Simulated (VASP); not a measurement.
Output of a VASP run:

File OSZICAR:
```
       N       E                     dE             d eps       ncg     rms          rms(c)
DAV:   1     0.537837210245E+02    0.53784E+02   -0.86628E+03   704   0.133E+03
DAV:   2    -0.181735599682E+02   -0.71957E+02   -0.66416E+02   944   0.255E+02
DAV:   3    -0.210969068980E+02   -0.29233E+01   -0.29018E+01   900   0.450E+01
DAV:   4    -0.211974192344E+02   -0.10051E+00   -0.10046E+00   940   0.727E+00
DAV:   5    -0.211984676789E+02   -0.10484E-02   -0.10484E-02   868   0.737E-01    0.297E+01
DAV:   6    -0.176915731641E+02    0.35069E+01   -0.17990E+01   820   0.303E+01    0.309E+01
DAV:   7    -0.175441031714E+02    0.14747E+00   -0.13312E+00   864   0.877E+00    0.232E+01
DAV:   8    -0.175434315172E+02    0.67165E-03   -0.29772E-01   816   0.526E+00    0.876E+00
DAV:   9    -0.175291798625E+02    0.14252E-01   -0.57591E-02   872   0.199E+00    0.713E-01
DAV:  10    -0.175293653613E+02   -0.18550E-03   -0.77274E-04   868   0.293E-01    0.606E-01
DAV:  11    -0.175296603701E+02   -0.29501E-03   -0.96414E-04   832   0.348E-01    0.921E-02
DAV:  12    -0.175296551335E+02    0.52366E-05   -0.99651E-05   840   0.907E-02    0.140E-01
DAV:  13    -0.175296541107E+02    0.10227E-05   -0.43142E-06   884   0.210E-02    0.351E-02
DAV:  14    -0.175296535423E+02    0.56845E-06   -0.77529E-07   432   0.903E-03
   1 F= -.17529654E+02 E0= -.17529653E+02  d E =-.175297E+02
```

File OUTCAR:
```
------------------------ aborting loop because EDIFF is reached ----------------------------------------
  FORCE on cell =-STRESS in cart. coord.  units (eV):
  Direction    XX          YY          ZZ          XY          YZ          ZX
  --------------------------------------------------------------------------------------
  Total       -0.0057403     -0.0057403     -0.0057403     -0.0000000     -0.0000000      0.0000000
  in kB       -0.3071393     -0.3071393     -0.3071393     -0.0000000     -0.0000000      0.0000000
  external PRESSURE =      -0.3071393 kB  Pullay stress =       0.0000000 kB
  volume of cell :       29.94
      direct lattice vectors                 reciprocal lattice vectors
     0.000000000  2.464671683  2.464671683    -0.202866777  0.202866777  0.202866777
     2.464671683  0.000000000  2.464671683     0.202866777 -0.202866777  0.202866777
     2.464671683  2.464671683  0.000000000     0.202866777  0.202866777 -0.202866777
 POSITION                                       TOTAL-FORCE (eV/Angst)
 -----------------------------------------------------------------------------------
      0.00000      0.00000      0.00000        -0.000000     -0.000000     -0.000000
      2.46467      2.46467      2.46467         0.000000      0.000000      0.000000
 -----------------------------------------------------------------------------------
    total drift:                                0.000000      0.000000      0.000000
  FREE ENERGIE OF THE ION-ELECTRON SYSTEM (eV)
  ---------------------------------------------------
  free  energy   TOTEN  =       -17.5296535423 eV

  energy  without entropy=      -17.5296532056  energy(sigma->0) =      -17.52965337

 reached required accuracy - stopping structural energy minimisation
```
(Selected blocks of OUTCAR.)

POSCAR:
```
YN
1
    0.0000000000     2.4646716826     2.4646716826
    2.4646716826     0.0000000000     2.4646716826
    2.4646716826     2.4646716826    -0.0000000000
Y N
1 1
Direct
  0.0000000000   0.0000000000   0.0000000000
  0.5000000000   0.5000000000   0.5000000000
```

### Question
Reconstruct the remaining input files.

### Answer
This is not unique; one that fits is the input of the run itself, revPBE GGA, plane waves, VASP's PBE PAW potentials (set 64).

File KPOINTS:
```
Automatic mesh
0
Gamma
8 8 8
0 0 0
```

**INCAR**
```
SYSTEM = YN
PREC = Accurate
ENCUT = 520
EDIFF = 1E-6
NELM = 100
ALGO = Normal
LREAL = .FALSE.
LASPH = .TRUE.
ISMEAR = 0
SIGMA = 0.05
GGA = RE
LMAXMIX = 4
LWAVE = .FALSE.
LCHARG = .FALSE.
IBRION = 2
ISIF = 3
NSW = 60
EDIFFG = -0.01
```

POTCAR, in this order: Y_sv N (PBE.64 set). Program: vasp_std.

The compound is YN in the rock salt structure. It was relaxed first. The start is the result of an earlier pass.
